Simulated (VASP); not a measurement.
A convergence study with VASP on W (bcc): a few settings are varied, all else stays as given below, so the limit is that of these other settings. The cell's lengths are 1 % over those of the tabulated start, so it is off equilibrium.

```
CELL_PARAMETERS angstrom
     -1.59580     1.59580     1.59580
      1.59580    -1.59580     1.59580
      1.59580     1.59580    -1.59580
ATOMIC_POSITIONS crystal
  W  0.00000 0.00000 0.00000
```

Method: PBEsol GGA, VASP's PBE PAW potentials (set 64) (plane waves; VASP). The last row used: 900 eV cut-off, 14×14×14 Γ-centred mesh, first-order Methfessel-Paxton smearing of 0.10 eV, potentials W.

Energies of different potentials or hybrids have different zeros.

```tsv
setting	E (eV/atom)	pressure (GPa)	plane waves
ENCUT = 300, POTCAR W_sv	-13.7815	-10.44	202
ENCUT = 400, POTCAR W_sv	-13.7806	-9.64	321
ENCUT = 520, POTCAR W_sv	-13.7805	-9.61	466
ENCUT = 700, POTCAR W_sv	-13.7806	-9.55	700
ENCUT = 900, POTCAR W_sv	-13.7806	-9.55	1012
ENCUT = 300, POTCAR W	-13.8428	-14.08	202
ENCUT = 400, POTCAR W	___	-13.31	321
ENCUT = 520, POTCAR W	-13.8474	-13.31	466
ENCUT = 700, POTCAR W	-13.8478	-13.23	700
ENCUT = 900, POTCAR W	___	-13.23	1012
```

Problem. Some entries are withheld; supply them.

Solution. 
- ENCUT = 400, POTCAR W, E (eV/atom): -13.8469
- ENCUT = 900, POTCAR W, E (eV/atom): -13.8475

Left out are rungs that failed or repeat a setting and relaxations that didn't move; long series are thinned to 24 rows.

The compound is W in the bcc structure. The cell was not relaxed at this level.
